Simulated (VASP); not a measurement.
Calculation: HSE06 screened hybrid, VASP's PBE PAW potentials (set 64) (plane waves; VASP).

Input for VASP

INCAR:
```
! general
SYSTEM    =  Ga31As32
PREC      =  Normal
ENCUT     =  400
LREAL     =  Auto
LASPH     =  .TRUE.
ISYM      =  0
NELECT    =  255.0

! electronic loop
EDIFF     =  1E-5
NELM      =  50
NELMIN    =  4
ALGO      =  Normal
LMAXMIX   =  4

! smearing
ISMEAR    =  0
SIGMA     =  0.05

! functional
GGA       =  PE
LHFCALC   =  .TRUE.
AEXX      =  0.25
HFSCREEN  =  0.2
PRECFOCK  =  Fast

! spin
ISPIN     =  2
MAGMOM    =  63*0.0159
NUPDOWN   =  1

! ions
ISIF      =  0

! output
LWAVE     =  .FALSE.
LCHARG    =  .FALSE.
LORBIT    =  10
```

File POSCAR:
```
Ga31As32
1
   11.5222104216     0.0000000000     0.0000000000
    0.0000000000    11.5222104216     0.0000000000
    0.0000000000     0.0000000000    11.5222104216
Ga As
31 32
Direct
  0.5002020673   0.0003824381   0.0002774650
  0.7490347041   0.2509943123   0.9993369296
  0.7491377927   0.9994265858   0.2509077814
  0.0002028794   0.9997123223   0.9999226801
  0.2512144150   0.2509844028   0.0003789519
  0.5000765169   0.5001483720   0.0002953949
  0.7489700603   0.7486622989   0.0003834040
  0.2514045909   0.0004894870   0.2513073227
  0.5062251043   0.2551986487   0.2552317827
  0.7450239254   0.4940306851   0.2550882165
  0.5001341003   0.0002164350   0.5002869426
  0.7450290949   0.2551609371   0.4940609988
  0.7488189191   0.0004038275   0.7488344975
  0.9998057390   0.4994749062   0.0004126721
  0.2511939212   0.7488219070   0.9997293555
  0.0006148973   0.2508452205   0.2509857819
  0.2549117068   0.5057578763   0.2550319487
  0.4942865597   0.7454842905   0.2547943858
  0.9998717477   0.0004859593   0.4999499922
  0.2550700805   0.2552001830   0.5061186077
  0.7452746117   0.7452877145   0.5058021445
  0.2511528831   0.9996111992   0.7490415118
  0.4941402290   0.2553099367   0.7450665054
  0.7453749449   0.5055397983   0.7454383547
  0.9996168058   0.7486878176   0.2511895735
  0.9999656098   0.5001401815   0.5001796112
  0.2544895639   0.7456856170   0.4941745118
  0.9994444621   0.2509990419   0.7489604063
  0.2546356288   0.4941350089   0.7456785058
  0.5057263241   0.7455404972   0.7456671377
  0.0003951001   0.7487761876   0.7489528169
  0.6248882497   0.1253669418   0.1252799892
  0.8747260781   0.3751828905   0.1252954254
  0.8747545533   0.1252949578   0.3752759337
  0.1255351405   0.1251863692   0.1253204973
  0.3754711322   0.3753652079   0.1269057223
  0.6246912167   0.6247503254   0.1269143786
  0.8748084192   0.8744767842   0.1252997226
  0.3755834306   0.1271365160   0.3756478241
  0.6136129198   0.3870281732   0.3868101087
  0.8731865404   0.6246573671   0.3754560441
  0.6246377530   0.1271613461   0.6247576289
  0.8732626879   0.3753979812   0.6247166356
  0.8747035245   0.1252297553   0.8746783007
  0.1250995883   0.6246461424   0.1251795131
  0.3753502207   0.8750942128   0.1251060509
  0.1266608623   0.3753536708   0.3754728674
  0.3856768187   0.6148901210   0.3860759681
  0.6247760243   0.8734749793   0.3754139817
  0.1252021171   0.1252690052   0.6248619155
  0.3859606294   0.3868625161   0.6143125580
  0.6143690599   0.6146783518   0.6149150385
  0.8749751377   0.8750390636   0.6247929325
  0.3754946141   0.1252524194   0.8748468404
  0.6246392304   0.3754766199   0.8734176069
  0.8750015876   0.6245563974   0.8750382358
  0.1248727893   0.8752464573   0.3752644359
  0.1267235652   0.6247567661   0.6248011104
  0.3753307024   0.8734596213   0.6248221384
  0.1248925466   0.3752154291   0.8751365887
  0.3753716754   0.6247722616   0.8735714919
  0.6247945575   0.8751136503   0.8751853163
  0.1254546409   0.8745446029   0.8746920071
```

File KPOINTS:
```
Automatic mesh
0
G
1 1 1
0 0 0
```

POTCAR, in this order: Ga As (PBE.64 set). Program: vasp_gam. Read from the step before: WAVECAR.

Output of the run:

File OSZICAR:
```
       N       E                     dE             d eps       ncg     rms          rms(c)
DAV:   1    -0.300433672066E+03   -0.30043E+03   -0.21805E+01   648   0.124E+01    0.135E+01
DAV:   2    -0.300594986804E+03   -0.16131E+00   -0.70167E-01   711   0.152E+00    0.905E+00
DAV:   3    -0.300562079560E+03    0.32907E-01   -0.69261E-02   738   0.490E-01    0.535E+00
DAV:   4    -0.300543977842E+03    0.18102E-01   -0.54638E-02   747   0.410E-01    0.304E+00
DAV:   5    -0.300536653354E+03    0.73245E-02   -0.25123E-02   720   0.260E-01    0.168E+00
DAV:   6    -0.300534343717E+03    0.23096E-02   -0.46381E-03   738   0.116E-01    0.959E-01
DAV:   7    -0.300533337725E+03    0.10060E-02   -0.81444E-04   729   0.520E-02    0.539E-01
DAV:   8    -0.300532995454E+03    0.34227E-03   -0.36691E-04   711   0.335E-02    0.295E-01
DAV:   9    -0.300532909668E+03    0.85786E-04   -0.13985E-04   711   0.201E-02    0.159E-01
DAV:  10    -0.300532891969E+03    0.17699E-04   -0.28736E-05   558   0.103E-02    0.871E-02
DAV:  11    -0.300532893028E+03   -0.10583E-05   -0.14650E-05   414   0.712E-03
   1 F= -.30053289E+03 E0= -.30053280E+03  d E =-.176526E-03  mag=     1.0000
```

File OUTCAR:
```
------------------------ aborting loop because EDIFF is reached ----------------------------------------
  volume of cell :     1529.70
      direct lattice vectors                 reciprocal lattice vectors
    11.522210422  0.000000000  0.000000000     0.086788903  0.000000000  0.000000000
     0.000000000 11.522210422  0.000000000     0.000000000  0.086788903  0.000000000
     0.000000000  0.000000000 11.522210422     0.000000000  0.000000000  0.086788903
  FREE ENERGIE OF THE ION-ELECTRON SYSTEM (eV)
  ---------------------------------------------------
  free  energy   TOTEN  =      -300.5328930278 eV

  energy  without entropy=     -300.5327165014  energy(sigma->0) =     -300.53280476

  exchange ACFDT corr.  =         0.00000000  see jH, gK, PRB 81, 115126

 total charge

# of ion       s       p       d       tot
------------------------------------------
    1        1.095   1.190   0.137   2.422
    2        1.088   1.186   0.136   2.409
    3        1.087   1.185   0.136   2.408
    4        1.086   1.184   0.134   2.404
    5        1.088   1.184   0.135   2.408
    6        1.085   1.188   0.135   2.409
    7        1.088   1.188   0.135   2.412
    8        1.088   1.185   0.135   2.408
    9        1.096   1.160   0.132   2.387
   10        1.094   1.168   0.132   2.395
   11        1.085   1.187   0.135   2.407
   12        1.095   1.166   0.132   2.393
   13        1.088   1.187   0.135   2.411
   14        1.096   1.189   0.137   2.422
   15        1.088   1.187   0.136   2.410
   16        1.088   1.184   0.135   2.408
   17        1.095   1.158   0.132   2.384
   18        1.092   1.172   0.132   2.396
   19        1.095   1.190   0.137   2.421
   20        1.096   1.160   0.132   2.387
   21        1.091   1.170   0.131   2.393
   22        1.087   1.186   0.136   2.409
   23        1.094   1.167   0.132   2.394
   24        1.093   1.167   0.132   2.391
   25        1.088   1.186   0.135   2.410
   26        1.085   1.187   0.135   2.408
   27        1.093   1.172   0.132   2.396
   28        1.088   1.186   0.136   2.409
   29        1.094   1.169   0.133   2.396
   30        1.091   1.172   0.131   2.395
   31        1.088   1.188   0.135   2.411
   32        1.215   1.623   0.026   2.864
   33        1.215   1.625   0.026   2.865
   34        1.214   1.625   0.026   2.865
   35        1.213   1.626   0.025   2.864
   36        1.212   1.622   0.025   2.859
   37        1.212   1.624   0.025   2.861
   38        1.213   1.626   0.025   2.864
   39        1.212   1.622   0.025   2.859
   40        1.274   1.525   0.025   2.824
   41        1.212   1.624   0.025   2.861
   42        1.212   1.623   0.025   2.860
   43        1.212   1.623   0.025   2.860
   44        1.213   1.626   0.025   2.865
   45        1.217   1.619   0.026   2.861
   46        1.215   1.623   0.026   2.864
   47        1.212   1.622   0.025   2.859
   48        1.268   1.523   0.025   2.817
   49        1.212   1.624   0.025   2.860
   50        1.215   1.623   0.026   2.863
   51        1.273   1.527   0.025   2.825
   52        1.264   1.515   0.025   2.805
   53        1.217   1.619   0.026   2.861
   54        1.214   1.625   0.026   2.865
   55        1.212   1.624   0.025   2.860
   56        1.217   1.617   0.026   2.860
   57        1.215   1.623   0.026   2.864
   58        1.212   1.623   0.025   2.860
   59        1.212   1.624   0.025   2.860
   60        1.215   1.625   0.026   2.865
   61        1.212   1.624   0.025   2.861
   62        1.216   1.620   0.026   2.862
   63        1.213   1.626   0.025   2.865
--------------------------------------------------
tot         72.869  88.085   4.970 165.924

 magnetization (x)

# of ion       s       p       d       tot
------------------------------------------
    1       -0.002   0.002   0.002   0.003
    2       -0.001   0.002   0.001   0.002
    3       -0.001   0.001   0.001   0.001
    4       -0.001   0.001   0.001   0.001
    5       -0.001   0.002   0.001   0.003
    6       -0.000  -0.000   0.001   0.000
    7       -0.001  -0.001   0.002  -0.001
    8       -0.001   0.001   0.001   0.002
    9       -0.001   0.008   0.002   0.010
   10       -0.001  -0.001   0.001  -0.001
   11       -0.000  -0.000   0.001   0.000
   12       -0.000   0.001   0.001   0.002
   13       -0.001  -0.001   0.002  -0.000
   14       -0.002   0.005   0.003   0.006
   15       -0.001  -0.000   0.001   0.000
   16       -0.001   0.002   0.001   0.003
   17       -0.002   0.016   0.003   0.017
   18       -0.001  -0.002   0.002  -0.001
   19       -0.002   0.002   0.002   0.003
   20       -0.001   0.009   0.002   0.011
   21       -0.003   0.003   0.004   0.005
   22       -0.001   0.001   0.001   0.000
...
```
(Selected blocks of OUTCAR.)

The cell is charged, with a uniform compensating background. The supercell is sampled at Γ alone, which is coarse: total energies, pressure and levels can be off, energies of defects by several tenths of an eV.

The cell is a supercell with a defect, built from GaAs (zinc blende): vac_Ga, charge -2. The cell's shape comes from a PBE relaxation.
